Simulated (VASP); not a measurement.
Computed with r2SCAN meta-GGA, VASP's PBE PAW potentials (set 64) (plane waves; VASP).

VASP ran on this input.

File KPOINTS:
```
kpoints
0
gamma
 10 10 10
0 0 0
```

INCAR:
```
SYSTEM = Ca
PREC = Accurate
ENCUT = 480
EDIFF = 1E-7
NELM = 100
ALGO = Normal
LREAL = .FALSE.
LASPH = .TRUE.
ISMEAR = 1
SIGMA = 0.1
METAGGA = R2SCAN
LMIXTAU = .TRUE.
LWAVE = .FALSE.
LCHARG = .FALSE.
ISIF = 2
```

POSCAR:
```
Ca
3.8624190
  0.0000000000   0.7213873279   0.6925318348
  0.7213873279   0.0000000000   0.6925318348
  0.7213873279   0.7213873279   0.0000000000
Ca
1
Direct
  0.0000000000   0.0000000000   0.0000000000
```

POTCAR, in this order: Ca_sv (PBE.64 set). Program: vasp_std.

What VASP printed:

OUTCAR:
```
 ion  position               nearest neighbor table
   1  0.000  0.000  0.000-
  LATTYP: Found a body centered tetragonal cell.
 ALAT       =     3.9404234209
 C/A-ratio  =     1.3576450199
 Subroutine PRICEL returns:
 Original cell was already a primitive cell.
 Subroutine GETGRP returns: Found 16 space group operations
The static configuration has the point symmetry D_4h.
The dynamic configuration has the point symmetry D_4h.
 Subroutine INISYM returns: Found 16 space group operations
 Subroutine IBZKPT returns following result:
 Found    102 irreducible k-points:

 Following reciprocal coordinates:
            Coordinates               Weight
  0.000000  0.000000  0.000000      1.000000
  0.100000 -0.000000  0.000000      8.000000
  0.200000 -0.000000  0.000000      8.000000
  0.300000  0.000000  0.000000      8.000000
  0.400000 -0.000000  0.000000      8.000000
  0.500000  0.000000  0.000000      4.000000
  0.100000  0.100000  0.000000      2.000000
  0.200000  0.100000  0.000000      8.000000
  0.300000  0.100000  0.000000      8.000000
  0.400000  0.100000  0.000000      8.000000
  0.500000  0.100000  0.000000      8.000000
 -0.400000  0.100000  0.000000      8.000000
 -0.300000  0.100000  0.000000      8.000000
 -0.200000  0.100000  0.000000      8.000000
 -0.100000  0.100000  0.000000      4.000000
  0.200000  0.200000  0.000000      2.000000
  0.300000  0.200000  0.000000      8.000000
  0.400000  0.200000  0.000000      8.000000
  0.500000  0.200000  0.000000      8.000000
 -0.400000  0.200000  0.000000      8.000000
 -0.300000  0.200000  0.000000      8.000000
 -0.200000  0.200000  0.000000      4.000000
  0.300000  0.300000  0.000000      2.000000
  0.400000  0.300000  0.000000      8.000000
...
```

**OSZICAR**
```
       N       E                     dE             d eps       ncg     rms          rms(c)
DAV:   1     0.561036054178E+02    0.56104E+02   -0.49972E+03  1836   0.968E+02
DAV:   2    -0.754760558952E+01   -0.63651E+02   -0.63381E+02  1902   0.234E+02
DAV:   3    -0.914350897689E+01   -0.15959E+01   -0.15810E+01  2947   0.367E+01
DAV:   4    -0.921206636868E+01   -0.68557E-01   -0.68456E-01  2661   0.577E+00
DAV:   5    -0.921557262898E+01   -0.35063E-02   -0.35028E-02  3098   0.649E-01    0.628E-01
DAV:   6    -0.677778466186E+01    0.24378E+01   -0.35206E+00  1892   0.162E+01    0.222E+00
DAV:   7    -0.703357424217E+01   -0.25579E+00   -0.18787E-01  2390   0.466E+00    0.251E+00
DAV:   8    -0.687126611922E+01    0.16231E+00   -0.35084E-02  2365   0.246E+00    0.192E+00
DAV:   9    -0.659407303932E+01    0.27719E+00   -0.60937E-02  2294   0.375E+00    0.130E+00
DAV:  10    -0.694960752871E+01   -0.35553E+00   -0.32178E-01  2170   0.539E+00    0.527E-01
DAV:  11    -0.695183263424E+01   -0.22251E-02   -0.11573E-02  3122   0.616E-01    0.397E-01
DAV:  12    -0.699770581819E+01   -0.45873E-01   -0.11140E-02  1950   0.143E+00    0.762E-01
DAV:  13    -0.701852139625E+01   -0.20816E-01   -0.92750E-03  2048   0.710E-01    0.440E-01
DAV:  14    -0.701991009311E+01   -0.13887E-02   -0.43134E-04  1947   0.290E-01    0.493E-01
DAV:  15    -0.702002666553E+01   -0.11657E-03   -0.44262E-04  2270   0.294E-01    0.342E-01
DAV:  16    -0.701990061285E+01    0.12605E-03   -0.31269E-05  2684   0.653E-02    0.368E-01
DAV:  17    -0.702215946563E+01   -0.22589E-02   -0.31491E-04  1911   0.249E-01    0.445E-01
DAV:  18    -0.702274226314E+01   -0.58280E-03   -0.37059E-03  1859   0.602E-01    0.498E-01
DAV:  19    -0.702662539065E+01   -0.38831E-02   -0.33646E-03  1852   0.704E-01    0.443E-01
DAV:  20    -0.702691547803E+01   -0.29009E-03   -0.44834E-04  1988   0.232E-01    0.333E-01
DAV:  21    -0.702813018132E+01   -0.12147E-02   -0.67571E-04  2078   0.323E-01    0.234E-01
DAV:  22    -0.702832566006E+01   -0.19548E-03   -0.38318E-04  2450   0.237E-01    0.863E-02
DAV:  23    -0.702824472234E+01    0.80938E-04   -0.83474E-05  2072   0.113E-01    0.293E-02
DAV:  24    -0.702824409633E+01    0.62601E-06   -0.15634E-05  2427   0.490E-02    0.119E-02
DAV:  25    -0.702824361139E+01    0.48494E-06   -0.55273E-06  2072   0.311E-02    0.405E-03
DAV:  26    -0.702824443766E+01   -0.82627E-06   -0.23202E-06  1970   0.205E-02    0.524E-04
DAV:  27    -0.702824271054E+01    0.17271E-05   -0.41264E-07  2585   0.881E-03    0.174E-04
DAV:  28    -0.702824341224E+01   -0.70170E-06   -0.89520E-08  1987   0.377E-03    0.119E-04
DAV:  29    -0.702824287206E+01    0.54019E-06   -0.27986E-08  1110   0.232E-03    0.126E-04
DAV:  30    -0.702824286687E+01    0.51884E-08   -0.50687E-09  1034   0.783E-04
   1 F= -.70282429E+01 E0= -.70283429E+01  d E =0.300211E-03
```

**OUTCAR**
```
------------------------ aborting loop because EDIFF is reached ----------------------------------------
  FORCE on cell =-STRESS in cart. coord.  units (eV):
  Direction    XX          YY          ZZ          XY          YZ          ZX
  --------------------------------------------------------------------------------------
  Total        0.1690172      0.1690172      0.2589209      0.0000000     -0.0000000      0.0000000
  in kB        6.5201365      6.5201365      9.9883294      0.0000000     -0.0000000      0.0000000
  external PRESSURE =       7.6762008 kB  Pullay stress =       0.0000000 kB
  volume of cell :       41.53
      direct lattice vectors                 reciprocal lattice vectors
     0.000000000  2.786300122  2.674848117    -0.179449441  0.179449441  0.186926501
     2.786300122  0.000000000  2.674848117     0.179449441 -0.179449441  0.186926501
     2.786300122  2.786300122  0.000000000     0.179449441  0.179449441 -0.186926501
 POSITION                                       TOTAL-FORCE (eV/Angst)
 -----------------------------------------------------------------------------------
      0.00000      0.00000      0.00000        -0.000000      0.000000      0.000000
 -----------------------------------------------------------------------------------
    total drift:                               -0.000000     -0.000000     -0.000000
  FREE ENERGIE OF THE ION-ELECTRON SYSTEM (eV)
  ---------------------------------------------------
  free  energy   TOTEN  =        -7.0282428669 eV

  energy  without entropy=       -7.0285430780  energy(sigma->0) =       -7.02834294
```
(Selected blocks of OUTCAR.)

### OUTCAR
```
 val. band max:        2.0511343736   @ k =  -0.4000  -0.0000   0.3000

 cond. band min:       2.1002674324   @ k =  -0.3000   0.1000   0.4000


 Fermi energy:         2.0764020620

 k-point     1 :       0.0000    0.0000    0.0000
  band No.  band energies     occupation
      1     -41.6833      2.00000
      2     -21.7100      2.00000
      3     -21.7099      2.00000
      4     -21.7059      2.00000
      5      -2.2553      2.00000
      6       4.7329      0.00000
      7       4.7329      0.00000
      8       4.9152      0.00000
      9       5.8075      0.00000

 k-point     2 :       0.1000   -0.0000    0.0000
  band No.  band energies     occupation
      1     -41.6818      2.00000
      2     -21.7239      2.00000
      3     -21.7123      2.00000
      4     -21.7087      2.00000
      5      -2.0722      2.00000
      6       4.5669      0.00000
      7       4.7950      0.00000
      8       4.9372      0.00000
      9       5.7588      0.00000

 k-point     3 :       0.2000   -0.0000    0.0000
  band No.  band energies     occupation
      1     -41.6779      2.00000
      2     -21.7631      2.00000
      3     -21.7188      2.00000
      4     -21.7130      2.00000
      5      -1.5407      2.00000
      6       4.0477     -0.00000
      7       4.8581      0.00000
      8       5.0336      0.00000
      9       5.7763      0.00000

 k-point     4 :       0.3000    0.0000    0.0000
  band No.  band energies     occupation
      1     -41.6731      2.00000
      2     -21.8112      2.00000
      3     -21.7267      2.00000
      4     -21.7182      2.00000
      5      -0.7162      2.00000
      6       3.3471     -0.00000
      7       4.7400      0.00000
      8       4.9705      0.00000
      9       6.1075      0.00000

 k-point     5 :       0.4000   -0.0000    0.0000
  band No.  band energies     occupation
      1     -41.6692      2.00000
      2     -21.8498      2.00000
      3     -21.7331      2.00000
...
```

The compound is Ca in the fcc structure. This cell was strained or had an atom moved on purpose.
